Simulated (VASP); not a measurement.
These are PBE GGA, VASP's PBE PAW potentials (set 64) (plane waves; VASP) values and carry that method's errors.

A VASP calculation is set up with these files.

File POSCAR:
```
MoS2
1
    1.5906086080    -2.7550146429     0.0000000000
    1.5906086080     2.7550146429    -0.0000000000
   -0.0000000000    -0.0000000000    13.1311730241
Mo S
2 4
Direct
  0.3333330000   0.6666670000   0.2500000000
  0.6666670000   0.3333330000   0.7500000000
  0.3333330000   0.6666670000   0.8689366130
  0.6666670000   0.3333330000   0.3689366130
  0.6666670000   0.3333330000   0.1310633870
  0.3333330000   0.6666670000   0.6310633870
```

**KPOINTS**
```
K-points
0
gamma
7 7 2
0 0 0
```

### INCAR
```
SYSTEM = MoS2
PREC = Accurate
ENCUT = 400
EDIFF = 1E-6
NELM = 100
ALGO = Normal
LREAL = .FALSE.
LASPH = .TRUE.
ISMEAR = 0
SIGMA = 0.05
GGA = PE
LMAXMIX = 4
LWAVE = .FALSE.
LCHARG = .FALSE.
IBRION = 2
ISIF = 3
NSW = 60
EDIFFG = -0.02
```

POTCAR, in this order: Mo_sv S (PBE.64 set). Program: vasp_std.

The run wrote:

### OSZICAR
```
       N       E                     dE             d eps       ncg     rms          rms(c)
DAV:   1     0.373070343648E+03    0.37307E+03   -0.26144E+04  1160   0.128E+03
DAV:   2    -0.262399967544E+02   -0.39931E+03   -0.39056E+03  1251   0.352E+02
DAV:   3    -0.461673993137E+02   -0.19927E+02   -0.19809E+02  1246   0.698E+01
DAV:   4    -0.466833364503E+02   -0.51594E+00   -0.51427E+00  1243   0.109E+01
DAV:   5    -0.466992519791E+02   -0.15916E-01   -0.15910E-01  1264   0.178E+00    0.337E+01
DAV:   6    -0.444777887039E+02    0.22215E+01   -0.24165E+01  1102   0.256E+01    0.132E+01
DAV:   7    -0.440040183645E+02    0.47377E+00   -0.10102E+01  1119   0.160E+01    0.807E+00
DAV:   8    -0.436840434203E+02    0.31997E+00   -0.15078E+00  1328   0.671E+00    0.277E+00
DAV:   9    -0.436942446314E+02   -0.10201E-01   -0.14549E-01  1321   0.185E+00    0.128E+00
DAV:  10    -0.436862386331E+02    0.80060E-02   -0.63665E-02  1232   0.139E+00    0.351E-01
DAV:  11    -0.436863417290E+02   -0.10310E-03   -0.25227E-03  1231   0.283E-01    0.180E-01
DAV:  12    -0.436862549774E+02    0.86752E-04   -0.67929E-04  1301   0.134E-01    0.612E-02
DAV:  13    -0.436862742449E+02   -0.19267E-04   -0.15291E-04  1216   0.642E-02    0.116E-02
DAV:  14    -0.436862780599E+02   -0.38150E-05   -0.14187E-05  1101   0.212E-02    0.107E-02
DAV:  15    -0.436862790669E+02   -0.10069E-05   -0.17943E-06   958   0.709E-03    0.418E-03
DAV:  16    -0.436862790044E+02    0.62457E-07   -0.54406E-07   783   0.466E-03
   1 F= -.43686279E+02 E0= -.43686279E+02  d E =-.436863E+02
       N       E                     dE             d eps       ncg     rms          rms(c)
DAV:   1    -0.436985533722E+02   -0.12274E-01   -0.28807E-01  1055   0.422E+00    0.113E+00
DAV:   2    -0.436893522411E+02    0.92011E-02   -0.81689E-02  1144   0.179E+00    0.471E-01
DAV:   3    -0.436866094505E+02    0.27428E-02   -0.16427E-02  1173   0.576E-01    0.165E-01
DAV:   4    -0.436862295856E+02    0.37986E-03   -0.19106E-03  1069   0.266E-01    0.620E-02
DAV:   5    -0.436862091399E+02    0.20446E-04   -0.33755E-04  1244   0.982E-02    0.678E-02
DAV:   6    -0.436861904467E+02    0.18693E-04   -0.83975E-05  1306   0.444E-02    0.175E-02
DAV:   7    -0.436861868739E+02    0.35727E-05   -0.15487E-05  1146   0.247E-02    0.760E-03
DAV:   8    -0.436861868317E+02    0.42245E-07   -0.59543E-07   804   0.508E-03
   2 F= -.43686187E+02 E0= -.43686187E+02  d E =0.921727E-04
       N       E                     dE             d eps       ncg     rms          rms(c)
DAV:   1    -0.436901238304E+02   -0.39370E-02   -0.84614E-02  1055   0.228E+00    0.622E-01
DAV:   2    -0.436873781032E+02    0.27457E-02   -0.23293E-02  1137   0.957E-01    0.253E-01
DAV:   3    -0.436866167063E+02    0.76140E-03   -0.46392E-03  1159   0.306E-01    0.882E-02
DAV:   4    -0.436865065013E+02    0.11021E-03   -0.56859E-04  1070   0.146E-01    0.350E-02
DAV:   5    -0.436865092851E+02   -0.27838E-05   -0.95674E-05  1297   0.523E-02    0.382E-02
DAV:   6    -0.436865142348E+02   -0.49497E-05   -0.26641E-05  1131   0.247E-02    0.984E-03
DAV:   7    -0.436865154926E+02   -0.12578E-05   -0.53116E-06  1011   0.148E-02    0.346E-03
DAV:   8    -0.436865155311E+02   -0.38569E-07   -0.20035E-07   650   0.358E-03
   3 F= -.43686516E+02 E0= -.43686516E+02  d E =-.236527E-03
       N       E                     dE             d eps       ncg     rms          rms(c)
DAV:   1    -0.436880444085E+02   -0.15289E-02   -0.51677E-02  1013   0.143E+00    0.287E-01
DAV:   2    -0.436871721635E+02    0.87224E-03   -0.90491E-03  1140   0.580E-01    0.189E-01
DAV:   3    -0.436869162213E+02    0.25594E-03   -0.95189E-04  1131   0.154E-01    0.592E-02
DAV:   4    -0.436868692372E+02    0.46984E-04   -0.23921E-04  1072   0.766E-02    0.362E-02
DAV:   5    -0.436868680478E+02    0.11894E-05   -0.10152E-05  1224   0.189E-02    0.233E-02
DAV:   6    -0.436868650947E+02    0.29531E-05   -0.59361E-06  1061   0.130E-02    0.519E-03
DAV:   7    -0.436868640088E+02    0.10859E-05   -0.18534E-06   636   0.772E-03    0.158E-03
DAV:   8    -0.436868642398E+02   -0.23098E-06   -0.36063E-07   601   0.336E-03
   4 F= -.43686864E+02 E0= -.43686864E+02  d E =-.348709E-03
       N       E                     dE             d eps       ncg     rms          rms(c)
DAV:   1    -0.436983844107E+02   -0.11520E-01   -0.46392E-01  1006   0.429E+00    0.867E-01
DAV:   2    -0.436905449321E+02    0.78395E-02   -0.81628E-02  1119   0.175E+00    0.565E-01
DAV:   3    -0.436882371748E+02    0.23078E-02   -0.86394E-03  1117   0.465E-01    0.178E-01
DAV:   4    -0.436878155359E+02    0.42164E-03   -0.21959E-03  1059   0.230E-01    0.108E-01
DAV:   5    -0.436878200866E+02   -0.45507E-05   -0.94726E-05  1409   0.577E-02    0.708E-02
DAV:   6    -0.436878095949E+02    0.10492E-04   -0.53289E-05  1292   0.381E-02    0.174E-02
DAV:   7    -0.436878051082E+02    0.44867E-05   -0.17043E-05  1146   0.212E-02    0.524E-03
DAV:   8    -0.436878054340E+02   -0.32578E-06   -0.77097E-07   727   0.482E-03
   5 F= -.43687805E+02 E0= -.43687805E+02  d E =-.128990E-02
       N       E                     dE             d eps       ncg     rms          rms(c)
DAV:   1    -0.437312558260E+02   -0.43451E-01   -0.18455E+00  1006   0.856E+00    0.175E+00
DAV:   2    -0.437002676727E+02    0.30988E-01   -0.32749E-01  1119   0.350E+00    0.114E+00
DAV:   3    -0.436909529992E+02    0.93147E-02   -0.34756E-02  1095   0.932E-01    0.361E-01
DAV:   4    -0.436892453211E+02    0.17077E-02   -0.90616E-03  1053   0.461E-01    0.216E-01
DAV:   5    -0.436892775340E+02   -0.32213E-04   -0.39769E-04  1424   0.118E-01    0.144E-01
DAV:   6    -0.436892515526E+02    0.25981E-04   -0.20785E-04  1263   0.765E-02    0.398E-02
DAV:   7    -0.436892406553E+02    0.10897E-04   -0.66631E-05  1174   0.411E-02    0.117E-02
DAV:   8    -0.436892416068E+02   -0.95148E-06   -0.38057E-06  1062   0.957E-03
   6 F= -.43689242E+02 E0= -.43689242E+02  d E =-.272608E-02
```

### OUTCAR
```
------------------------ aborting loop because EDIFF is reached ----------------------------------------
  FORCE on cell =-STRESS in cart. coord.  units (eV):
  Direction    XX          YY          ZZ          XY          YZ          ZX
  --------------------------------------------------------------------------------------
  Total       -0.0406898     -0.0406898      0.0960214      0.0000000      0.0000000     -0.0000000
  in kB       -0.5589427     -0.5589426      1.3190158      0.0000000      0.0000000     -0.0000000
  external PRESSURE =       0.0670435 kB  Pullay stress =       0.0000000 kB
  volume of cell :      116.63
      direct lattice vectors                 reciprocal lattice vectors
     1.591605643 -2.756741558  0.000000000     0.314148170 -0.181373549 -0.000000000
     1.591605643  2.756741558  0.000000000     0.314148170  0.181373549 -0.000000000
     0.000000000  0.000000000 13.291291067    -0.000000000 -0.000000000  0.075237236
 POSITION                                       TOTAL-FORCE (eV/Angst)
 -----------------------------------------------------------------------------------
      1.59161      0.91892      3.32282        -0.000000      0.000000      0.000000
      1.59161     -0.91892      9.96847        -0.000000     -0.000000      0.000000
      1.59161      0.91892     11.53062         0.000000     -0.000000     -0.013128
      1.59161     -0.91892      4.88497         0.000000      0.000000     -0.013128
      1.59161     -0.91892      1.76067         0.000000      0.000000      0.013128
      1.59161      0.91892      8.40632         0.000000     -0.000000      0.013128
 -----------------------------------------------------------------------------------
    total drift:                               -0.000235      0.001651     -0.000030
  FREE ENERGIE OF THE ION-ELECTRON SYSTEM (eV)
  ---------------------------------------------------
  free  energy   TOTEN  =       -43.6892416068 eV

  energy  without entropy=      -43.6892416068  energy(sigma->0) =      -43.68924161

 reached required accuracy - stopping structural energy minimisation
```
(Selected blocks of OUTCAR.)

**CONTCAR**
```
MoS2
   1.00000000000000
     1.5916056430772123   -2.7567415577838013    0.0000000000000000
     1.5916056430772123    2.7567415577838013    0.0000000000000000
     0.0000000000000000    0.0000000000000000   13.2912910670298086
  Mo              S
     2     4
Direct
     0.3333330000000032    0.6666669999999968    0.2500000000000000
     0.6666669999999968    0.3333330000000032    0.7500000000000000
     0.3333330000000032    0.6666669999999968    0.8675317778701516
     0.6666669999999968    0.3333330000000032    0.3675317778701518
     0.6666669999999968    0.3333330000000032    0.1324682221298483
     0.3333330000000032    0.6666669999999968    0.6324682221298484
```

Without a dispersion term in the relaxation, distances and binding between the weakly bound layers, chains or molecules are unreliable, and so is what depends on them.

The compound is MoS2 in the 2H layered structure. This run relaxes it, but stops on the force threshold while the cell is still growing along c and the energy still falling. About 1.3 kB of stress along c is left, so the final c isn't PBE's minimum. Symmetry was kept, so distortions that lower it aren't found. The start is the result of an earlier pass.
